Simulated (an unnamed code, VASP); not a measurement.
# Zn11P18O56 (glassy 45P2O5-55ZnO (mol %)) in two plane-wave programs, part 2 of 3

Aim: how closely do two programs agree when they are given the same cell, functional and k mesh? The structure shown is the start of the unnamed-code relaxation below; VASP solves that cell, so the two are compared at the walk's first step.

VASP 6.6.1 and the unnamed code.

So far. Step 3 (VASP: single point, PBEsol, start cell, pair 1): The run ends at a pressure of -4.78 GPa, with forces up to 0.83 eV/Å.

## Step 4: Side by side

Known differences besides the potentials themselves: fixed occupations in the unnamed code, narrow Gaussian smearing in VASP; the cutoff is 420 eV in the unnamed code and 520 eV in VASP (PREC = Accurate, projectors in real space); the unnamed code makes its cores anew for this functional, VASP keeps those of its PBE data sets. Total energies have different zeros and are not compared.

Forces on 10 of the 85 atoms, those with the largest forces and the largest differences (eV/Å; atoms numbered as in POSCAR):

```tsv
atom	unnamed code x, y, z	VASP x, y, z
P2	-0.290, -0.181, -0.117	-0.233, -0.134, -0.071
P5	0.011, 0.215, 0.173	0.011, 0.184, 0.080
P10	0.142, -0.126, -0.084	0.074, -0.064, -0.051
O35	-0.436, 0.523, 0.111	-0.444, 0.532, 0.104
O41	0.700, -0.229, 0.471	0.641, -0.207, 0.431
O55	0.437, -0.474, 0.341	0.425, -0.442, 0.330
O58	0.650, -0.034, -0.280	0.626, -0.037, -0.260
O59	0.438, 0.462, -0.417	0.421, 0.454, -0.408
O60	-0.088, 0.193, -0.876	-0.082, 0.172, -0.811
O83	0.423, -0.609, -0.140	0.413, -0.582, -0.124
```

The forces differ by 28 meV/Å r.m.s., which is 10.8 % of the r.m.s. force of 0.260 eV/Å (both taken over all components).

## Step 5: unnamed code: relaxation, PBEsol

The two programs are compared at the cell with which this relaxation starts, whose forces are those of its first step. The cell compared in this pair holds 1050.79 Å³, against 1082.42 Å³ for the pair before.

The structure compared here is the start of the unnamed-code relaxation; VASP solves that cell, so the two are compared at the walk's first step.

Input file input.yaml:

```yaml
crystal:
  lattice:
    - [10.36263, 0.04267, 0.05652]
    - [0.04357, 10.45224, -0.16324]
    - [0.05489, -0.16267, 9.70445]
  atoms:
    - { symbol: P, position: [0.72295, 0.03788, 0.88069] }
    - { symbol: P, position: [0.72148, 0.85746, 0.34582] }
    - { symbol: P, position: [0.20436, 0.10351, 0.94371] }
    - { symbol: P, position: [0.65959, 0.26079, 0.24144] }
    - { symbol: P, position: [0.40467, 0.14336, 0.34047] }
    - { symbol: P, position: [0.15477, 0.42407, 0.81365] }
    - { symbol: P, position: [0.21217, 0.71108, 0.83273] }
    - { symbol: P, position: [0.73687, 0.60495, 0.93625] }
    - { symbol: P, position: [0.88729, 0.94946, 0.10719] }
    - { symbol: P, position: [0.33541, 0.87823, 0.23067] }
    - { symbol: P, position: [0.83081, 0.95474, 0.60803] }
    - { symbol: P, position: [0.03622, 0.19176, 0.17792] }
    - { symbol: P, position: [0.35788, 0.07925, 0.61134] }
    - { symbol: P, position: [0.96891, 0.45285, 0.49404] }
    - { symbol: P, position: [0.42909, 0.67549, 0.42075] }
    - { symbol: P, position: [0.51677, 0.318, 0.67136] }
    - { symbol: P, position: [0.3267, 0.44428, 0.05586] }
    - { symbol: P, position: [0.09308, 0.75733, 0.1184] }
    - { symbol: Zn, position: [0.05102, 0.47449, 0.23179] }
    - { symbol: Zn, position: [0.39653, 0.94082, 0.88901] }
    - { symbol: Zn, position: [0.51578, 0.6696, 0.099] }
    - { symbol: Zn, position: [0.07046, 0.18599, 0.64295] }
    - { symbol: Zn, position: [0.85937, 0.32401, 0.95779] }
    - { symbol: Zn, position: [0.78743, 0.22866, 0.50884] }
    - { symbol: Zn, position: [0.28011, 0.41842, 0.49869] }
    - { symbol: Zn, position: [0.49275, 0.61967, 0.72137] }
    - { symbol: Zn, position: [0.51148, 0.23532, 0.97836] }
    - { symbol: Zn, position: [0.94038, 0.69756, 0.72476] }
    - { symbol: Zn, position: [0.7174, 0.55793, 0.29288] }
    - { symbol: O, position: [0.80701, 0.1536, 0.86959] }
    - { symbol: O, position: [0.97416, 0.31548, 0.12899] }
    - { symbol: O, position: [0.62769, 0.3927, 0.2979] }
    - { symbol: O, position: [0.99502, 0.8558, 0.05592] }
    - { symbol: O, position: [0.1658, 0.16913, 0.09414] }
    - { symbol: O, position: [0.91248, 0.84004, 0.60512] }
    - { symbol: O, position: [0.76218, 0.72577, 0.37915] }
    - { symbol: O, position: [0.31029, 0.59459, 0.44388] }
    - { symbol: O, position: [0.8941, 0.08595, 0.60045] }
    - { symbol: O, position: [0.20781, 0.56635, 0.78178] }
    - { symbol: O, position: [0.41103, 0.33976, 0.10646] }
    - { symbol: O, position: [0.60779, 0.89268, 0.26763] }
    - { symbol: O, position: [0.70213, 0.63437, 0.09464] }
    - { symbol: O, position: [0.39453, 0.22014, 0.66146] }
    - { symbol: O, position: [0.17739, 0.35517, 0.67467] }
    - { symbol: O, position: [0.21652, 0.07751, 0.57851] }
    - { symbol: O, position: [0.33161, 0.02872, 0.25107] }
    - { symbol: O, position: [0.85592, 0.68599, 0.89757] }
    - { symbol: O, position: [0.45089, 0.44537, 0.63242] }
    - { symbol: O, position: [0.44332, 0.06589, 0.4694] }
    - { symbol: O, position: [0.5621, 0.32236, 0.81721] }
    - { symbol: O, position: [0.78074, 0.93969, 0.9976] }
    - { symbol: O, position: [0.2213, 0.48468, 0.15556] }
    - { symbol: O, position: [0.52836, 0.16447, 0.25516] }
    - { symbol: O, position: [0.7305, 0.9485, 0.48353] }
    - { symbol: O, position: [0.11027, 0.78198, 0.7626] }
    - { symbol: O, position: [0.75749, 0.46281, 0.91286] }
    - { symbol: O, position: [0.36708, 0.81709, 0.3683] }
    - { symbol: O, position: [0.02171, 0.42355, 0.87294] }
    - { symbol: O, position: [0.02119, 0.66131, 0.19765] }
    - { symbol: O, position: [0.04896, 0.16689, 0.3244] }
    - { symbol: O, position: [0.94119, 0.0852, 0.0986] }
    - { symbol: O, position: [0.58189, 0.04164, 0.91864] }
    - { symbol: O, position: [0.93676, 0.32284, 0.56445] }
    - { symbol: O, position: [0.68092, 0.25002, 0.08566] }
    - { symbol: O, position: [0.10524, 0.15026, 0.84413] }
    - { symbol: O, position: [0.76079, 0.1878, 0.31805] }
    - { symbol: O, position: [0.40915, 0.83598, 0.10322] }
    - { symbol: O, position: [0.61511, 0.27082, 0.56583] }
    - { symbol: O, position: [0.35274, 0.75167, 0.8208] }
    - { symbol: O, position: [0.10411, 0.43857, 0.42295] }
    - { symbol: O, position: [0.40107, 0.55835, 0.99879] }
    - { symbol: O, position: [0.25898, 0.37912, 0.91739] }
    - { symbol: O, position: [0.20845, 0.95879, 0.96088] }
    - { symbol: O, position: [0.51415, 0.63221, 0.2988] }
    - { symbol: O, position: [0.34728, 0.13934, 0.92344] }
    - { symbol: O, position: [0.61697, 0.65435, 0.85936] }
    - { symbol: O, position: [0.88071, 0.4737, 0.36735] }
    - { symbol: O, position: [0.1838, 0.84462, 0.21343] }
    - { symbol: O, position: [0.73582, 0.95206, 0.74209] }
    - { symbol: O, position: [0.85076, 0.91545, 0.25376] }
    - { symbol: O, position: [0.17331, 0.70177, 0.99641] }
    - { symbol: O, position: [0.96436, 0.55952, 0.6012] }
    - { symbol: O, position: [0.32437, 0.25619, 0.37473] }
    - { symbol: O, position: [0.50427, 0.71214, 0.54933] }
    - { symbol: O, position: [0.41431, 0.97672, 0.69423] }
kpoints:
  mp_grid: { grid: [1, 1, 1] }
hamiltonian:
  xc: pbesol
  pseudopotentials: { kind: paw, paw: { folder: soft_1 }, xc_functional: pbe }
scf:
  occupations: { method: fixed }
output:
  forces: true
  eigenvalues: true
  stress: true
relax:
  f_tol: 0.05
  max_steps: 70
```

The run is started by

```bash
$ dft run input.yaml --threads 4 --pin off --max-ram 8192MiB --backend cpu --events-out ev --progress --plain --runs-dir out
```

Numbers of over 12 decimals in the logs are rounded to 6 here.

The program printed:

```text
[...]
Crystal: 85 atoms, lattice volume = 1050.789 Å³
Basis set: ecut = 420 eV, 20557 PW (Γ), exchange–correlation on 144×144×144 points (8 copies of the dense FFT grid, shifted against one another)
Bands: 364, of which v1, the nominal top of the filled ones, is band 279 counted from 1 (278 counted from 0)
Symmetry: 1 space group operations
[...]
k-points: 1
[...]
- { symbol: O, position: [0.971608, 0.316877, 0.129134] }
    - { symbol: O, position: [0.626725, 0.393073, 0.299934] }
    - { symbol: O, position: [0.994888, 0.855360, 0.056919] }
    - { symbol: O, position: [0.164173, 0.168759, 0.092607] }
    - { symbol: O, position: [0.914140, 0.838346, 0.601673] }
    - { symbol: O, position: [0.761456, 0.726927, 0.377935] }
    - { symbol: O, position: [0.311016, 0.595100, 0.439839] }
[...]
- { symbol: O, position: [0.958365, 0.557689, 0.603510] }
    - { symbol: O, position: [0.325643, 0.256691, 0.375896] }
    - { symbol: O, position: [0.503898, 0.708642, 0.548422] }
    - { symbol: O, position: [0.419527, 0.974757, 0.693396] }
```

Elapsed: 1.7 min, on 4 threads of Arm Neoverse V2, shared host; peak memory 1.4 GiB.

## Step 6: VASP: single point, PBEsol, start cell, pair 2

The same cell, functional and mesh now go to VASP, with its own data sets.

Input file INCAR:

```
SYSTEM = Zn11P18O56
PREC = Accurate
ENCUT = 520
EDIFF = 1E-06
NELM = 120
ISMEAR = 0
SIGMA = 0.01
LREAL = Auto
ALGO = Normal
GGA = PS
NBANDS = 344
LORBIT = 11
LWAVE = .FALSE.
LCHARG = .FALSE.
ISIF = 2
LASPH = .TRUE.
GGA_COMPAT = .FALSE.
EFERMI = MIDGAP
NCORE = 2
```

Input file POSCAR:

```
Zn11P18O56
1.0
   10.3626300000      0.0426700000      0.0565200000
    0.0435700000     10.4522400000     -0.1632400000
    0.0548900000     -0.1626700000      9.7044500000
P Zn O
18 11 56
Direct
    0.7229543572      0.0378783442      0.8806910109
    0.7214827164      0.8574591552      0.3458200547
    0.2043583658      0.1035082108      0.9437058613
    0.6595897468      0.2607891867      0.2414450293
    0.4046719537      0.1433583767      0.3404654321
    0.1547736842      0.4240671314      0.8136449680
    0.2121671414      0.7110826959      0.8327298768
    0.7368739018      0.6049476077      0.9362512594
    0.8872890652      0.9494592844      0.1071920774
    0.3354142713      0.8782338162      0.2306679177
    0.8308052379      0.9547386725      0.6080297625
    0.0362242854      0.1917576726      0.1779240581
    0.3578812063      0.0792534177      0.6113391158
    0.9689095829      0.4528523728      0.4940373593
    0.4290874352      0.6754852248      0.4207465839
    0.5167697252      0.3180045583      0.6713624409
    0.3267005227      0.4442823658      0.0558568018
    0.0930752538      0.7573293302      0.1183957696
    0.0510202000      0.4744942600      0.2317877655
    0.3965316287      0.9408218237      0.8890115140
    0.5157755746      0.6695977516      0.0990013346
    0.0704555698      0.1859871545      0.6429502336
    0.8593677284      0.3240103931      0.9577894670
    0.7874262767      0.2286566001      0.5088408483
    0.2801119405      0.4184240743      0.4986858214
    0.4927518432      0.6196680926      0.7213705347
    0.5114768301      0.2353203163      0.9783558077
    0.9403814554      0.6975606191      0.7247622931
    0.7173965304      0.5579312486      0.2928789829
    0.8070129124      0.1535958251      0.8695866961
    0.9741614155      0.3154840221      0.1289861876
    0.6276918672      0.3926981488      0.2978970371
    0.9950218579      0.8558011247      0.0559189176
    0.1658038638      0.1691253004      0.0941358634
    0.9124792097      0.8400399674      0.6051197955
    0.7621778240      0.7257729867      0.3791453294
    0.3102908438      0.5945870016      0.4438811827
    0.8940970475      0.0859455373      0.6004457114
    0.2078055995      0.5663479241      0.7817759340
    0.4110301133      0.3397624931      0.1064595528
    0.6077912588      0.8926794984      0.2676265671
    0.7021253551      0.6343746512      0.0946443325
    0.3945331199      0.2201408975      0.6614632244
    0.1773867320      0.3551658439      0.6746648573
    0.2165153488      0.0775113673      0.5785093960
    0.3316114867      0.0287204008      0.2510750879
    0.8559163168      0.6859855341      0.8975680114
    0.4508876058      0.4453721778      0.6324231035
    0.4433202237      0.0658941383      0.4694032222
    0.5620965316      0.3223567893      0.8172077579
    0.7807380360      0.9396900224      0.9976008620
    0.2212994195      0.4846771481      0.1555586205
    0.5283628192      0.1644682470      0.2551597185
    0.7305030686      0.9485033323      0.4835251509
    0.1102683366      0.7819804241      0.7626004687
    0.7574938433      0.4628073209      0.9128631829
    0.3670770227      0.8170925994      0.3682985643
    0.0217058860      0.4235527648      0.8729411699
    0.0211855468      0.6613077421      0.1976469010
    0.0489569279      0.1668905767      0.3243951148
    0.9411872994      0.0852045141      0.0985952711
    0.5818852576      0.0416376145      0.9186413212
    0.9367555464      0.3228444208      0.5644478255
    0.6809183046      0.2500210747      0.0856646114
    0.1052357570      0.1502571307      0.8441261534
    0.7607875465      0.1878041138      0.3180455803
    0.4091538993      0.8359770704      0.1032247596
    0.6151085220      0.2708219914      0.5658273316
    0.3527382675      0.7516730786      0.8207952379
    0.1041121447      0.4385719228      0.4229511268
    0.4010709147      0.5583452867      0.9987867171
    0.2589811828      0.3791226428      0.9173884521
    0.2084492709      0.9587908570      0.9608820146
    0.5141507452      0.6322057450      0.2987950338
    0.3472806787      0.1393383800      0.9234441203
    0.6169687958      0.6543541411      0.8593630441
    0.8807124397      0.4736953164      0.3673519011
    0.1838032339      0.8446204079      0.2134265493
    0.7358156482      0.9520561493      0.7420951569
    0.8507575144      0.9154474548      0.2537550122
    0.1733084288      0.7017720718      0.9964049359
    0.9643615293      0.5595210358      0.6012015622
    0.3243741054      0.2561859388      0.3747338765
    0.5042657497      0.7121385023      0.5493302958
    0.4143096723      0.9767238272      0.6942303392
```

Input file KPOINTS:

```
Automatic mesh
0
Gamma
1 1 1
0 0 0
```

Potentials, in the order of the species: P, Zn and O (PBE family, release 64).

The run is started by

```bash
$ mpirun -np 8 vasp_gam
```

The program printed:

```text
[banner, memory and clock lines left out]
running    8 mpi-ranks, on    1 nodes
[...]
[... a notice as in an earlier step ...]

 LDA part: xc-table for (Slater+PW92), standard interpolation
 POSCAR, INCAR and KPOINTS ok, starting setup
[...]
entering main loop
       N       E                     dE             d eps       ncg     rms          rms(c)
DAV:   1     0.999886624888E+04    0.99989E+04   -0.27550E+05   688   0.199E+03
DAV:   2     0.110183681739E+04   -0.88970E+04   -0.85164E+04   768   0.572E+02
DAV:   3    -0.528740512513E+03   -0.16306E+04   -0.15742E+04   728   0.251E+02
DAV:   4    -0.650985737627E+03   -0.12225E+03   -0.12067E+03   824   0.773E+01
[...]
DAV:  18    -0.578756086528E+03   -0.38806E-06   -0.42882E-05   992   0.356E-02    0.133E-02
DAV:  19    -0.578756086767E+03   -0.23874E-06   -0.20944E-05   960   0.209E-02    0.779E-03
DAV:  20    -0.578756086363E+03    0.40386E-06   -0.42793E-06   680   0.187E-02
   1 F= -.57875609E+03 E0= -.57875609E+03  d E =0.000000E+00
```

OUTCAR, selected parts (step 6):

```text
  FREE ENERGIE OF THE ION-ELECTRON SYSTEM (eV)
  ---------------------------------------------------
  free  energy   TOTEN  =      -578.7560863631 eV

  energy  without entropy=     -578.7560863631  energy(sigma->0) =     -578.75608636
```

The run ends at a pressure of 0.15 GPa, with forces up to 0.97 eV/Å.

## Step 7: Comparison

Forces on 10 of the 85 atoms, those with the largest forces and the largest differences (eV/Å; atoms numbered as in POSCAR):

```tsv
atom	unnamed code x, y, z	VASP x, y, z
P5	0.528, -0.583, -0.418	0.505, -0.578, -0.496
P9	-0.229, 0.766, 0.263	-0.201, 0.748, 0.214
P11	-0.253, 1.000, -0.132	-0.252, 0.930, -0.129
P17	0.026, 0.695, -0.510	0.007, 0.650, -0.486
P18	0.179, -0.448, 0.650	0.186, -0.428, 0.606
Zn20	0.044, -0.050, -0.034	0.118, -0.106, -0.011
O33	0.159, -0.104, -0.277	0.149, -0.100, -0.195
O35	0.531, -0.687, -0.014	0.486, -0.625, -0.028
O56	0.007, -0.071, -0.091	-0.030, 0.010, -0.099
O83	-0.505, 0.626, 0.138	-0.486, 0.612, 0.142
```

The forces differ by 30 meV/Å r.m.s., which is 12.6 % of the r.m.s. force of 0.235 eV/Å (both taken over all components).

## Step 8: unnamed code: relaxation, PBEsol

The two programs are compared at the cell with which this relaxation starts, whose forces are those of its first step. The cell compared in this pair holds 945.80 Å³, against 1050.79 Å³ for the pair before.

The structure compared here is the start of the unnamed-code relaxation; VASP solves that cell, so the two are compared at the walk's first step.

Changes to input.yaml since step 5:

```diff
@@ -2,5 +2,5 @@
   lattice:
-    - [10.36263, 0.04267, 0.05652]
-    - [0.04357, 10.45224, -0.16324]
-    - [0.05489, -0.16267, 9.70445]
+    - [10.0056, -0.05886, 0.05457]
+    - [-0.05886, 10.09212, -0.15761]
+    - [0.05457, -0.15761, 9.36954]
   atoms:
```

The run is started by

```bash
$ dft run input.yaml --threads 4 --pin off --max-ram 8192MiB --backend cpu --events-out ev --progress --plain --runs-dir out
```

The program printed:

```text
[...]
Crystal: 85 atoms, lattice volume = 945.805 Å³
Basis set: ecut = 420 eV, 18483 PW (Γ), exchange–correlation on 144×144×128 points (8 copies of the dense FFT grid, shifted against one another)
Bands: 364, of which v1, the nominal top of the filled ones, is band 279 counted from 1 (278 counted from 0)
Symmetry: 1 space group operations
[...]
k-points: 1
[...]
- { symbol: O, position: [0.966874, 0.326848, 0.136334] }
    - { symbol: O, position: [0.613463, 0.378686, 0.308018] }
    - { symbol: O, position: [0.998935, 0.862918, 0.052759] }
    - { symbol: O, position: [0.164791, 0.181384, 0.101481] }
    - { symbol: O, position: [0.900300, 0.827225, 0.589888] }
    - { symbol: O, position: [0.762964, 0.713060, 0.384934] }
    - { symbol: O, position: [0.300617, 0.605849, 0.469914] }
[...]
- { symbol: O, position: [0.990713, 0.566070, 0.597217] }
    - { symbol: O, position: [0.326345, 0.262126, 0.371250] }
    - { symbol: O, position: [0.518627, 0.715638, 0.554586] }
    - { symbol: O, position: [0.434387, 0.973776, 0.693813] }
```

Wall time 2.3 min (4 threads of Arm Neoverse V2, shared host); peak memory 1.3 GiB.

[end of part 2 of 3]

[Lines on the potential files, build, host, timing and source positions are cut from VASP's logs without a mark.]

[Logs are printed without paths, hosts, clocks, repeated set-up lines and the standing remarks that a program may print on its own settings, such as how far it seeks lower states.]

[Hosts, paths, dates, database ids (printed as entryN), source tags and the programs' standing remarks are cut or masked in the printed files.]

[VASP runs that did not converge can be left out without a line of their own.]
